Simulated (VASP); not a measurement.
Method: LDA (Ceperley-Alder, Perdew-Zunger), VASP's LDA PAW potentials (set 64) (plane waves; VASP).

VASP input:

### KPOINTS
```
Automatic mesh
0
gamma
 5 5 5
0 0 0
```

### POSCAR
```
FeRuO3
3.6394680
  1.0000000000   0.0000000000   0.0000000000
  0.0000000000   1.0000000000   0.0000000000
  0.0000000000   0.0000000000   1.0000000000
Fe Ru O
1 1 3
Cartesian
  0.0000000000   0.0000000000   0.0000000000
  0.5000000000   0.5000000000   0.5000000000
  0.0000000000   0.5000000000   0.5000000000
  0.5000000000   0.5000000000   0.0000000000
  0.5000000000   0.0000000000   0.5000000000
```

### INCAR
```
SYSTEM = FeRuO3
PREC = Accurate; ENCUT = 400; LREAL = .False.
LASPH = .True.
EDIFF = 1E-6; NELM = 100; ALGO = Normal
LMAXMIX = 4
ISMEAR = 0; SIGMA = 0.2
MAGMOM = 4.0 4*0.0
ISPIN = 2
ISIF = 2
LWAVE = .False.; LCHARG = .False.; LORBIT = 11
```

POTCAR, in this order: Fe Ru_pv O (LDA.64 set). Program: vasp_std.

The resulting files:

**OSZICAR**
```
       N       E                     dE             d eps       ncg     rms          rms(c)
DAV:   1     0.385688233439E+03    0.38569E+03   -0.19364E+04  1080   0.146E+03
DAV:   2    -0.104802315018E+02   -0.39617E+03   -0.38087E+03  1128   0.430E+02
DAV:   3    -0.460242055279E+02   -0.35544E+02   -0.34061E+02  1250   0.138E+02
DAV:   4    -0.471712106868E+02   -0.11470E+01   -0.11386E+01  1244   0.252E+01
DAV:   5    -0.472107174186E+02   -0.39507E-01   -0.39465E-01  1324   0.443E+00    0.663E+01
DAV:   6    -0.597698046213E+02   -0.12559E+02   -0.16240E+02  1356   0.999E+01    0.639E+01
DAV:   7    -0.412106449469E+02    0.18559E+02   -0.63267E+01  1208   0.146E+02    0.424E+01
DAV:   8    -0.387113416881E+02    0.24993E+01   -0.35149E+01  1380   0.362E+01    0.156E+01
DAV:   9    -0.390862613195E+02   -0.37492E+00   -0.18978E+01  1430   0.236E+01    0.188E+01
DAV:  10    -0.381373510877E+02    0.94891E+00   -0.29763E+00  1418   0.150E+01    0.564E+00
DAV:  11    -0.382063808649E+02   -0.69030E-01   -0.13921E+00  1494   0.704E+00    0.909E+00
DAV:  12    -0.381476278156E+02    0.58753E-01   -0.62655E-02  1480   0.180E+00    0.663E+00
DAV:  13    -0.381508835236E+02   -0.32557E-02   -0.16313E-03  1294   0.260E-01    0.655E+00
DAV:  14    -0.380936388524E+02    0.57245E-01   -0.61334E-01  1386   0.389E+00    0.689E-01
DAV:  15    -0.380971948336E+02   -0.35560E-02   -0.91818E-03  1182   0.574E-01    0.575E-01
DAV:  16    -0.380975494697E+02   -0.35464E-03   -0.64826E-04  1410   0.259E-01    0.332E-01
DAV:  17    -0.380977902721E+02   -0.24080E-03   -0.53869E-04  1362   0.128E-01    0.189E-01
DAV:  18    -0.380978523309E+02   -0.62059E-04   -0.31687E-04  1316   0.880E-02    0.125E-01
DAV:  19    -0.380978436902E+02    0.86406E-05   -0.17029E-05  1240   0.295E-02    0.961E-02
DAV:  20    -0.380978387141E+02    0.49761E-05   -0.41783E-06   722   0.185E-02    0.712E-02
DAV:  21    -0.380978307475E+02    0.79666E-05   -0.20665E-05   992   0.376E-02    0.780E-03
DAV:  22    -0.380978308714E+02   -0.12393E-06   -0.10920E-06   566   0.725E-03
   1 F= -.38097831E+02 E0= -.38033082E+02  d E =-.129498E+00  mag=     2.6977
```

File OUTCAR:
```
------------------------ aborting loop because EDIFF is reached ----------------------------------------
  FORCE on cell =-STRESS in cart. coord.  units (eV):
  Direction    XX          YY          ZZ          XY          YZ          ZX
  --------------------------------------------------------------------------------------
  Total        7.2574089      7.2574089      7.2574089     -0.0000000      0.0000000     -0.0000000
  in kB      241.2006406    241.2006406    241.2006406     -0.0000000      0.0000000     -0.0000000
  external PRESSURE =     241.2006406 kB  Pullay stress =       0.0000000 kB
  volume of cell :       48.21
      direct lattice vectors                 reciprocal lattice vectors
     3.639468000  0.000000000  0.000000000     0.274765433  0.000000000  0.000000000
     0.000000000  3.639468000  0.000000000     0.000000000  0.274765433  0.000000000
     0.000000000  0.000000000  3.639468000     0.000000000  0.000000000  0.274765433
 POSITION                                       TOTAL-FORCE (eV/Angst)
 -----------------------------------------------------------------------------------
      0.00000      0.00000      0.00000         0.000000      0.000000      0.000000
      1.81973      1.81973      1.81973         0.000000      0.000000      0.000000
      0.00000      1.81973      1.81973         0.000000      0.000000      0.000000
      1.81973      1.81973      0.00000         0.000000      0.000000      0.000000
      1.81973      0.00000      1.81973         0.000000      0.000000      0.000000
 -----------------------------------------------------------------------------------
    total drift:                                0.000000     -0.000000     -0.000000
  FREE ENERGIE OF THE ION-ELECTRON SYSTEM (eV)
  ---------------------------------------------------
  free  energy   TOTEN  =       -38.0978308714 eV

  energy  without entropy=      -37.9683325701  energy(sigma->0) =      -38.03308172

 total charge

# of ion       s       p       d       tot
------------------------------------------
    1        0.171   0.154   6.192   6.516
    2        0.457   6.610   6.036  13.103
    3        1.588   3.523   0.000   5.111
    4        1.588   3.523   0.000   5.111
    5        1.588   3.523   0.000   5.111
--------------------------------------------------
tot          5.391  17.334  12.227  34.953

 magnetization (x)

# of ion       s       p       d       tot
------------------------------------------
    1        0.014   0.006   3.239   3.259
    2       -0.000  -0.003  -0.597  -0.600
    3        0.003  -0.000   0.000   0.003
    4        0.003  -0.000   0.000   0.003
    5        0.003  -0.000   0.000   0.003
--------------------------------------------------
tot          0.022   0.002   2.643   2.667
```
(Selected blocks of OUTCAR.)

At this cut-off the stress carries a Pulay error, which pulls relaxed volumes low. Only Fe was given a starting moment; Ru ended with a small moment antiparallel to it. Other spin orders were not tried in this run.

The structure was generated: FeRuO3 was put into an ordered model structure, which need not be its known phase. The cell was not relaxed at this level. The k-mesh is coarse (spacing up to 0.35 per Å, 2π included), so the numbers may not be converged in it. The run is one of a series of settings (GGA removed, POTCAR Fe Ru_pv O (LDA.64 set) against the base run), some of them coarse on purpose.
